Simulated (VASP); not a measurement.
# BeCdO2 (Pna2_1) in VASP: density of states with PBE

Aim: the density of states of BeCdO2 with PBE.

All numbers are computed with VASP 6.6.1; they aren't measurements. Logs are shortened: lines on timing, memory, paths and dates and some standing lists are left out, and cuts for length are marked.

## Step 1: The structure

It takes space group Pna2_1 (No. 33, orthorhombic). Conventional cell: a = 5.298 Å, b = 6.477 Å, c = 5.082 Å, α = 90.00°, β = 90.00°, γ = 90.00°. Around Be (site symmetry 1) lie 4 O at 1.66 to 1.71 Å. Around Cd (site symmetry 1) lie 4 O at 2.23 to 2.26 Å. O (site symmetry 1) has 2 Be at 1.69 to 1.71 Å as nearest neighbours. O (site symmetry 1) has 2 Be at 1.66 to 1.67 Å as nearest neighbours.

The cell was built by a generator and needn't be a form met in nature.

## Step 2: Density of states, PBE

Contents of POSCAR:

```
BeCdO2
1.0
    5.2982700000      0.0000000000      0.0000000000
    0.0000000000      6.4773400000      0.0000000000
    0.0000000000      0.0000000000      5.0816300000
Be Cd O
4 4 8
Direct
    0.4378150000      0.6249080000      0.5030960000
    0.9378150000      0.8750920000      0.5030960000
    0.5621850000      0.3750920000      0.0030960000
    0.0621850000      0.1249080000      0.0030960000
    0.9096590000      0.3780050000      0.4969190000
    0.5903410000      0.8780050000      0.9969190000
    0.4096590000      0.1219950000      0.4969190000
    0.0903410000      0.6219950000      0.9969190000
    0.1273340000      0.6722590000      0.4345710000
    0.5282180000      0.4247250000      0.3234990000
    0.6273340000      0.8277410000      0.4345710000
    0.0282180000      0.0752750000      0.3234990000
    0.8726660000      0.3277410000      0.9345710000
    0.4717820000      0.5752750000      0.8234990000
    0.3726660000      0.1722590000      0.9345710000
    0.9717820000      0.9247250000      0.8234990000
```

Contents of INCAR.step1:

```
ALGO = Normal
EDIFF = 1E-6
ENCUT = 520
GGA = PE
ISIF = 2
ISMEAR = 0
KPAR = 4
LASPH = True
LCHARG = True
LREAL = False
LWAVE = False
NBANDS = 66
NELM = 60
PREC = Accurate
SIGMA = 0.03
```

Contents of KPOINTS.step1:

```
k-points
0
Gamma
  6 4 6
```

Contents of INCAR.step2:

```
ALGO = Normal
EDIFF = 1E-6
ENCUT = 520
GGA = PE
ICHARG = 11
ISIF = 2
ISMEAR = -5
KPAR = 4
LASPH = True
LCHARG = False
LORBIT = 11
LREAL = False
LWAVE = False
NBANDS = 66
NEDOS = 2001
NELM = 60
PREC = Accurate
SIGMA = 0.03
```

Contents of KPOINTS.step2:

```
k-points
0
Gamma
  9 6 9
```

Potentials or basis: VASP PAW PBE potentials, release 64 (Be, Cd, O).

On the command line:

```console
$ cat potpaw_PBE.64/Be/POTCAR potpaw_PBE.64/Cd/POTCAR potpaw_PBE.64/O/POTCAR > POTCAR
$ cp INCAR.step1 INCAR
$ cp KPOINTS.step1 KPOINTS
$ mpirun -np 4 vasp_std > vasp.out
$ cp INCAR.step2 INCAR
$ cp KPOINTS.step2 KPOINTS
$ mpirun -np 4 vasp_std > vasp.out
```

OUTCAR:

```text
EDIFF = 1E-6
   ENCUT = 520
   GGA = PE
   ICHARG = 11
   ISIF = 2
   ISMEAR = -5
   LASPH = True
   LORBIT = 11
   LREAL = False
   NELM = 60
   PREC = Accurate

 ion  position               nearest neighbor table
   1  0.438  0.625  0.503-  10 1.66  14 1.67  11 1.69   9 1.71   5 2.97
   2  0.938  0.875  0.503-  12 1.66  16 1.67   9 1.69  11 1.71   7 2.97
   3  0.562  0.375  0.003-  14 1.66  10 1.67  15 1.69  13 1.71   8 2.97
   4  0.062  0.125  0.003-  16 1.66  12 1.67  13 1.69  15 1.71   6 2.97
   5  0.910  0.378  0.497-  10 2.23  12 2.24   9 2.25  13 2.26   1 2.97   7 3.13   7 3.13   8 3.14
                             8 3.14
   6  0.590  0.878  0.997-  16 2.23  14 2.24  15 2.25  11 2.26   4 2.97   8 3.13   8 3.13   7 3.14
                             7 3.14
   7  0.410  0.122  0.497-  12 2.23  10 2.24  11 2.25  15 2.26   2 2.97   5 3.13   5 3.13   6 3.14
                             6 3.14
   8  0.090  0.622  0.997-  14 2.23  16 2.24  13 2.25   9 2.26   3 2.97   6 3.13   6 3.13   5 3.14
                             5 3.14
   9  0.127  0.672  0.435-   2 1.69   1 1.71   5 2.25   8 2.26
  10  0.528  0.425  0.323-   1 1.66   3 1.67   5 2.23   7 2.24
  11  0.627  0.828  0.435-   1 1.69   2 1.71   7 2.25   6 2.26
  12  0.028  0.075  0.323-   2 1.66   4 1.67   7 2.23   5 2.24
  13  0.873  0.328  0.935-   4 1.69   3 1.71   8 2.25   5 2.26
  14  0.472  0.575  0.823-   3 1.66   1 1.67   8 2.23   6 2.24
  15  0.373  0.172  0.935-   3 1.69   4 1.71   6 2.25   7 2.26
  16  0.972  0.925  0.823-   4 1.66   2 1.67   6 2.23   8 2.24

  LATTYP: Found a simple orthorhombic cell.
 ALAT       =     5.0816300000
 B/A-ratio  =     1.0426319901
 C/A-ratio  =     1.2746579346

  Lattice vectors:

 A1 = (   0.0000000000,   0.0000000000,   5.0816300000)
 A2 = (   5.2982700000,   0.0000000000,   0.0000000000)
 A3 = (   0.0000000000,   6.4773400000,   0.0000000000)

Analysis of symmetry for initial positions (statically):
=====================================================================
 Subroutine PRICEL returns:
 Original cell was already a primitive cell.

 Routine SETGRP: Setting up the symmetry group for a
 simple orthorhombic supercell.

 Subroutine GETGRP returns: Found  4 space group operations
 (whereof  1 operations were pure point group operations)
 out of a pool of  8 trial point group operations.

The static configuration has the point symmetry C_1 .
 The point group associated with its full space group is C_2v.

Analysis of symmetry for dynamics (positions and initial velocities):
=====================================================================
 Subroutine PRICEL returns:
 Original cell was already a primitive cell.

 Routine SETGRP: Setting up the symmetry group for a
 simple orthorhombic supercell.

 Subroutine GETGRP returns: Found  4 space group operations
 (whereof  1 operations were pure point group operations)
 out of a pool of  8 trial point group operations.

The dynamic configuration has the point symmetry C_1 .
 The point group associated with its full space group is C_2v.

 Subroutine INISYM returns: Found  4 space group operations
 (whereof  1 operations are pure point group operations),
 and found     1 'primitive' translations

----------------------------------------------------------------------------------------

                                     Primitive cell

  volume of cell :     174.3949

  direct lattice vectors                    reciprocal lattice vectors
     5.298270000  0.000000000  0.000000000     0.188740853  0.000000000  0.000000000
     0.000000000  6.477340000  0.000000000     0.000000000  0.154384361  0.000000000
     0.000000000  0.000000000  5.081630000     0.000000000  0.000000000  0.196787251

  length of vectors
     5.298270000  6.477340000  5.081630000     0.188740853  0.154384361  0.196787251

  position of ions in fractional coordinates (direct lattice)
     0.437815000  0.624908000  0.503096000
     0.937815000  0.875092000  0.503096000
     0.562185000  0.375092000  0.003096000
     0.062185000  0.124908000  0.003096000
     0.909659000  0.378005000  0.496919000
     0.590341000  0.878005000  0.996919000
[... 8 lines left out ...]
     0.372666000  0.172259000  0.934571000
     0.971782000  0.924725000  0.823499000

  ion indices of the primitive-cell ions
   primitive index   ion index
                 1           1
                 2           2
[... 35 lines left out ...]

 TETIRR: Found   1449 inequivalent tetrahedra from     2916

 Subroutine IBZKPT returns following result:
 ===========================================

 Found    100 irreducible k-points:

 Following reciprocal coordinates:
            Coordinates               Weight
  0.000000  0.000000  0.000000      1.000000
  0.111111  0.000000  0.000000      2.000000
  0.222222  0.000000  0.000000      2.000000
  0.333333  0.000000  0.000000      2.000000
  0.444444  0.000000  0.000000      2.000000
  0.000000  0.166667  0.000000      2.000000
[... 16 lines left out ...]
  0.222222  0.000000  0.111111      4.000000
  0.333333  0.000000  0.111111      4.000000
 [... further k-points ...]
   k-points           NKPTS =    100   k-points in BZ     NKDIM =    100   number of bands    NBANDS=     66
   number of dos      NEDOS =   2001   number of ions     NIONS =     16
   total plane-waves  NPLWV =  76800
   dimension x,y,z NGX =    40 NGY =   48 NGZ =   40
   dimension x,y,z NGXF=    80 NGYF=   96 NGZF=   80
   ions per type =               4   4   8
   NGX,Y,Z   is equivalent  to a cutoff of  12.55, 12.32, 13.09 a.u.
   NGXF,Y,Z  is equivalent  to a cutoff of  25.10, 24.64, 26.17 a.u.
 SYSTEM =  unknown system
   PREC   = accura    normal or accurate (medium, high low for compatibility)
   ISTART =      0    job   : 0-new  1-cont  2-samecut
   ICHARG =     11    charge: 1-file 2-atom 10-const
   ISPIN  =      1    spin polarized calculation?
   LNONCOLLINEAR =      F non collinear calculations
   LSORBIT =      F    spin-orbit coupling
   LASPH  =      T    aspherical Exc in radial PAW
   ENCUT  =  520.0 eV  38.22 Ry    6.18 a.u.   9.85 12.04  9.45*2*pi/ulx,y,z
   NELM   =     60;   NELMIN=  2; NELMDL=  0     # of ELM steps
   EDIFF  = 0.1E-05   stopping-criterion for ELM
   LREAL  =      F    real-space projection
   EDIFFG = 0.1E-04   stopping-criterion for IOM
   NSW    =      0    number of steps for IOM
   IBRION =     -1    ionic relax: 0-MD 1-quasi-New 2-CG
   NFREE  =      0    steps in history (QN), initial steepest desc. (CG)
   ISIF   =      2    stress and relaxation
   ISYM   =      2    0-nonsym 1-usesym 2-fastsym
   POTIM  = 0.5000    time-step for ionic-motion
   TEBEG  =    0.0;   TEEND  =   0.0 temperature during run
   PSTRESS=    0.0 pullay stress
   NELECT =     104.0000    total number of electrons
   NUPDOWN=      -1.0000    fix difference up-down
   EMIN   =  10.00;   EMAX   =-10.00  energy-range for DOS
   EFERMI =   0.00;   METHOD = LEGACY
   ISMEAR =    -5;   SIGMA  =   0.03  broadening in eV -4-tet -1-fermi 0-gaus
   EFERMI_NEDOS =   21; number of points for ismear=-14 and -15
   IALGO  =     38    algorithm
   IMIX   =      4    mixing-type and parameters
     AMIX     =   0.40;   BMIX     =  1.00
     AMIX_MAG =   1.60;   BMIX_MAG =  1.00
  volume/ion in A,a.u.               =      10.90        73.55
  Fermi-wavevector in a.u.,A,eV,Ry     =   1.377975  2.603995 25.834948  1.898815
  Thomas-Fermi vector in A             =   2.503079
   LORBIT       =     11    0 simple, 1 ext, 2 COOP (PROOUT), +10 PAW based schemes
   GGA     = PE    functional components
   LHFCALC =     F    Hartree Fock is set to
   AEXX    =    0.0000 exact exchange contribution
   IVDW    =     0    specifies the selected vdW correction
   LEPSILON=     F    determine dielectric tensor
   LRPA    =     F    only Hartree local field effects (RPA)
 non-spin polarized calculation
 Fermi weights with tetrahedron method with Bloechl corrections
  energy-cutoff  :      520.00
  volume of cell :      174.39
 maximum number of plane-waves:      4720
 NGX is ok and might be reduce to    40

 number of electron     104.0000022 magnetization

 Free energy of the ion-electron system (eV)
  ---------------------------------------------------
  ext. energy  EPLUGINS =         0.00000000
  ---------------------------------------------------
  free energy    TOTEN  =       -86.71435611 eV

  energy without entropy =      -86.71435611  energy(sigma->0) =      -86.71435611

 E-fermi :   1.7002     XC(G=0): -10.9842

 val. band max:        1.6863907056   @ k =   0.0000   0.5000   0.4444
 cond. band min:       3.0895754473   @ k =   0.0000   0.0000   0.0000
 fundamental gap:      1.4031847417
 Fermi energy:         1.7002141763

 k-point     1 :       0.0000    0.0000    0.0000
  band No.  band energies     occupation
      1     -15.8460      2.00000
      2     -15.1565      2.00000
      3     -15.0753      2.00000
      4     -14.6843      2.00000
      5     -14.6770      2.00000
      6     -14.6519      2.00000
[... 1597 lines left out ...]
     63      12.3705      0.00000
     64      12.4382      0.00000

 [... further k-points ...]

 [bands above 64 left out]

------------------------ aborting loop because EDIFF is reached ----------------------------------------

  FORCE on cell =-STRESS in cart. coord.  units (eV):
  Direction    XX          YY          ZZ          XY          YZ          ZX
  --------------------------------------------------------------------------------------
  -------------------------------------------------------------------------------------
  Total        0.0673751      0.0560251      0.0599510      0.0000000      0.0000000      0.0000000
  in kB        0.6189793      0.5147065      0.5507736      0.0000000      0.0000000      0.0000000
  external PRESSURE =       0.5614865 kB  Pullay stress =       0.0000000 kB

 VOLUME and BASIS-vectors are now :
 -----------------------------------------------------------------------------
  energy-cutoff  :      520.00
  volume of cell :      174.39
      direct lattice vectors                 reciprocal lattice vectors
     5.298270000  0.000000000  0.000000000     0.188740853  0.000000000  0.000000000
     0.000000000  6.477340000  0.000000000     0.000000000  0.154384361  0.000000000
     0.000000000  0.000000000  5.081630000     0.000000000  0.000000000  0.196787251

 POSITION                                       TOTAL-FORCE (eV/Angst)
 -----------------------------------------------------------------------------------
      2.31966      4.04774      2.55655        -0.008141      0.004029     -0.000959
      4.96880      5.66827      2.55655        -0.008141     -0.004029     -0.000959
      2.97861      2.42960      0.01573         0.008141     -0.004029     -0.000959
      0.32947      0.80907      0.01573         0.008141      0.004029     -0.000959
      4.81962      2.44847      2.52516        -0.003679     -0.000819      0.000413
      3.12779      5.68714      5.06597         0.003679     -0.000819      0.000413
[... 8 lines left out ...]
      1.97449      1.11578      4.74914         0.000064     -0.004995      0.001710
      5.14876      5.98976      4.18472         0.004902      0.007594     -0.001163
 -----------------------------------------------------------------------------------
    total drift:                               -0.000000      0.000000      0.001917

  FREE ENERGIE OF THE ION-ELECTRON SYSTEM (eV)
  ---------------------------------------------------
  free  energy   TOTEN  =       -86.7143561075 eV

  energy  without entropy=      -86.7143561075  energy(sigma->0) =      -86.71435611

 total charge

# of ion       s       p       d       tot
------------------------------------------
    1        0.404   0.739   0.000   1.143
    2        0.404   0.739   0.000   1.143
    3        0.404   0.739   0.000   1.143
    4        0.404   0.739   0.000   1.143
    5        0.360   0.289   9.627  10.276
    6        0.360   0.289   9.627  10.276
[... 8 lines left out ...]
   15        1.553   3.480   0.000   5.033
   16        1.552   3.508   0.000   5.060
--------------------------------------------------
tot         15.480  32.059  38.509  86.049
```

It took 3.6 min on 4 MPI ranks of Intel Xeon Platinum 8375C at 2.90GHz (Ice Lake), shared host; peak memory 0.83 GiB.

Results:

* Valence electrons inside the program's atomic spheres: Be 1.14; Cd 10.28; O 5.03, 5.06

States per cell in windows of 1 eV (zero at the valence-band top; states under -8 eV left out):
```csv
from (eV),total,Cd5_d,Cd6_d,Cd7_d,Cd8_d,O9_p,O11_p
-8.0,0.21,0.04,0.04,0.04,0.04,0.00,0.00
-7.0,37.88,8.20,8.20,8.20,8.20,0.19,0.19
-6.0,1.69,0.40,0.40,0.40,0.40,0.00,0.00
-5.0,5.64,0.15,0.15,0.15,0.15,0.28,0.28
-4.0,9.01,0.22,0.22,0.22,0.22,0.48,0.48
-3.0,9.36,0.15,0.15,0.15,0.15,0.67,0.67
-2.0,9.97,0.16,0.16,0.16,0.16,0.76,0.76
-1.0,14.44,0.25,0.25,0.25,0.25,1.12,1.12
0.0,0.00,0.00,0.00,0.00,0.00,0.00,0.00
1.0,0.08,0.00,0.00,0.00,0.00,0.00,0.00
2.0,0.55,0.00,0.00,0.00,0.00,0.02,0.02
3.0,1.44,0.00,0.00,0.00,0.00,0.06,0.06
4.0,2.89,0.01,0.01,0.01,0.01,0.11,0.11
5.0,2.61,0.02,0.02,0.02,0.02,0.09,0.09
6.0,2.33,0.02,0.02,0.02,0.02,0.04,0.04
7.0,4.43,0.04,0.04,0.04,0.04,0.09,0.09
```
